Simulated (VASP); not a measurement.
These are LDA (Ceperley-Alder, Perdew-Zunger), VASP's LDA PAW potentials (set 64) (plane waves; VASP) values and carry that method's errors.

Input for VASP

### INCAR
```
EDIFF = 1E-8   # SCF stop (eV)
IBRION = 1
ALGO = Normal   # blocked Davidson
ISIF = 2
LCHARG = .FALSE.
EDIFFG = -0.001   # ionic stop
NSW = 30   # most ionic steps
LREAL = .FALSE.   # projection in real space or not
SIGMA = 0.05   # width (eV)
PREC = Accurate
ISMEAR = 0
SYSTEM = Ge
LMAXMIX = 4   # l cut-off of mixed one-centre charges
LWAVE = .FALSE.
ENCUT = 400   # plane-wave cut-off (eV)
NELM = 100   # most electronic steps
LASPH = .TRUE.   # aspherical one-centre terms
```

File KPOINTS:
```
Automatic mesh
0
Gamma
7 7 7
0 0 0
```

**POSCAR**
```
Ge
1
    0.0000000000     2.7883984272     2.7883984272
    2.7883984272    -0.0000000000     2.7883984272
    2.7883984272     2.7883984272     0.0000000000
Ge
2
Direct
  0.0000000000   0.0000000000   0.0000000000
  0.2500000000   0.2500000000   0.2500000000
```

POTCAR, in this order: Ge_d (LDA.64 set). Program: vasp_std.

What VASP printed:

### OUTCAR
```
 ion  position               nearest neighbor table
   1  0.000  0.000  0.000-   2 2.41   2 2.41   2 2.41   2 2.41
   2  0.250  0.250  0.250-   1 2.41   1 2.41   1 2.41   1 2.41
  LATTYP: Found a face centered cubic cell.
 ALAT       =     5.5767968544
 Subroutine PRICEL returns:
 Original cell was already a primitive cell.
 Subroutine GETGRP returns: Found 48 space group operations
The static configuration has the point symmetry T_d .
 The point group associated with its full space group is O_h .
The dynamic configuration has the point symmetry T_d .
 Subroutine INISYM returns: Found 48 space group operations
 Subroutine IBZKPT returns following result:
 Found     20 irreducible k-points:

 Following reciprocal coordinates:
            Coordinates               Weight
  0.000000  0.000000  0.000000      1.000000
  0.142857  0.000000  0.000000      8.000000
  0.285714  0.000000  0.000000      8.000000
  0.428571  0.000000  0.000000      8.000000
  0.142857  0.142857  0.000000      6.000000
  0.285714  0.142857  0.000000     24.000000
  0.428571  0.142857  0.000000     24.000000
 -0.428571  0.142857  0.000000     24.000000
 -0.285714  0.142857  0.000000     24.000000
 -0.142857  0.142857  0.000000     12.000000
  0.285714  0.285714  0.000000      6.000000
  0.428571  0.285714  0.000000     24.000000
 -0.428571  0.285714  0.000000     24.000000
 -0.285714  0.285714  0.000000     12.000000
  0.428571  0.428571  0.000000      6.000000
 -0.428571  0.428571  0.000000     12.000000
  0.428571  0.285714  0.142857     24.000000
 -0.428571  0.285714  0.142857     48.000000
 -0.428571  0.428571  0.142857     24.000000
 -0.285714  0.428571  0.142857     24.000000
   k-points           NKPTS =     20   k-points in BZ     NKDIM =     20   number of bands    NBANDS=     18
   number of dos      NEDOS =    301   number of ions     NIONS =      2
   total plane-waves  NPLWV =  21952
   dimension x,y,z NGX =    28 NGY =   28 NGZ =   28
   dimension x,y,z NGXF=    56 NGYF=   56 NGZF=   56
   ions per type =               2
   PREC   = accura    normal or accurate (medium, high low for compatibility)
   ISTART =      0    job   : 0-new  1-cont  2-samecut
   ICHARG =      2    charge: 1-file 2-atom 10-const
   ISPIN  =      1    spin polarized calculation?
   LNONCOLLINEAR =      F non collinear calculations
   LSORBIT =      F    spin-orbit coupling
   INIWAV =      1    electr: 0-lowe 1-rand  2-diag
   ENCUT  =  400.0 eV  29.40 Ry    5.42 a.u.   6.43  6.43  6.43*2*pi/ulx,y,z
   NELM   =    100;   NELMIN=  2; NELMDL= -5     # of ELM steps
   EDIFF  = 0.1E-07   stopping-criterion for ELM
   LREAL  =      F    real-space projection
   NLSPLINE    = F    spline interpolate recip. space projectors
   LMAXMIX     =    4 max onsite mixed and CHGCAR
   VOSKOWN=      0    Vosko Wilk Nusair interpolation
   EDIFFG = -.1E-02   stopping-criterion for IOM
   NSW    =     30    number of steps for IOM
   NBLOCK =      1;   KBLOCK =     30    inner block; outer block
   IBRION =      1    ionic relax: 0-MD 1-quasi-New 2-CG
   NFREE  =      0    steps in history (QN), initial steepest desc. (CG)
   ISIF   =      2    stress and relaxation
   ISYM   =      2    0-nonsym 1-usesym 2-fastsym
   TEIN   =    0.0    initial temperature
   TEBEG  =    0.0;   TEEND  =   0.0 temperature during run
   SMASS  =  -3.00    Nose mass-parameter (am)
   PSTRESS=    0.0 pullay stress
   NELECT =      28.0000    total number of electrons
   EFERMI =   0.00;   METHOD = LEGACY
   ISMEAR =     0;   SIGMA  =   0.05  broadening in eV -4-tet -1-fermi 0-gaus
   IALGO  =     38    algorithm
   LDIAG  =      T    sub-space diagonalisation (order eigenvalues)
   IMIX   =      4    mixing-type and parameters
     AMIX     =   0.40;   BMIX     =  1.00
...
```

### OSZICAR
```
       N       E                     dE             d eps       ncg     rms          rms(c)
DAV:   1     0.150688955214E+03    0.15069E+03   -0.13381E+04   730   0.369E+03
DAV:   2     0.837773529795E+01   -0.14231E+03   -0.13972E+03   722   0.491E+02
DAV:   3    -0.100128340778E+02   -0.18391E+02   -0.18288E+02   770   0.140E+02
DAV:   4    -0.105502568283E+02   -0.53742E+00   -0.53610E+00   822   0.279E+01
DAV:   5    -0.105589125612E+02   -0.86557E-02   -0.86547E-02   810   0.350E+00    0.350E+00
DAV:   6    -0.104281918986E+02    0.13072E+00   -0.48728E-02   756   0.184E+00    0.202E+00
DAV:   7    -0.103620782575E+02    0.66114E-01   -0.10667E-01   762   0.238E+00    0.146E-01
DAV:   8    -0.103627507272E+02   -0.67247E-03   -0.53632E-03   814   0.871E-01    0.487E-02
DAV:   9    -0.103627636686E+02   -0.12941E-04   -0.12115E-04   850   0.129E-01    0.172E-02
DAV:  10    -0.103627604522E+02    0.32164E-05   -0.12396E-05   942   0.544E-02    0.485E-03
DAV:  11    -0.103627600681E+02    0.38408E-06   -0.16194E-06   810   0.857E-03    0.163E-03
DAV:  12    -0.103627600728E+02   -0.46366E-08   -0.75681E-08   942   0.418E-03
   1 F= -.10362760E+02 E0= -.10362759E+02  d E =-.103628E+02
```

File OUTCAR:
```
------------------------ aborting loop because EDIFF is reached ----------------------------------------
  FORCE on cell =-STRESS in cart. coord.  units (eV):
  Direction    XX          YY          ZZ          XY          YZ          ZX
  --------------------------------------------------------------------------------------
  Total        0.4021390      0.4021390      0.4021390      0.0000000      0.0000000      0.0000000
  in kB       14.8590932     14.8590932     14.8590932      0.0000000      0.0000000      0.0000000
  external PRESSURE =      14.8590932 kB  Pullay stress =       0.0000000 kB
  volume of cell :       43.36
      direct lattice vectors                 reciprocal lattice vectors
     0.000000000  2.788398427  2.788398427    -0.179314403  0.179314403  0.179314403
     2.788398427  0.000000000  2.788398427     0.179314403 -0.179314403  0.179314403
     2.788398427  2.788398427  0.000000000     0.179314403  0.179314403 -0.179314403
 POSITION                                       TOTAL-FORCE (eV/Angst)
 -----------------------------------------------------------------------------------
      0.00000      0.00000      0.00000         0.000000      0.000000      0.000000
      1.39420      1.39420      1.39420        -0.000000     -0.000000     -0.000000
 -----------------------------------------------------------------------------------
    total drift:                                0.000000      0.000000      0.000000
  FREE ENERGIE OF THE ION-ELECTRON SYSTEM (eV)
  ---------------------------------------------------
  free  energy   TOTEN  =       -10.3627600728 eV

  energy  without entropy=      -10.3627579268  energy(sigma->0) =      -10.36275900

 reached required accuracy - stopping structural energy minimisation
```
(Selected blocks of OUTCAR.)

The compound is Ge in the diamond structure. This cell is one point of a volume scan, at 0.98 of the reference volume. The start is the result of an earlier pass.
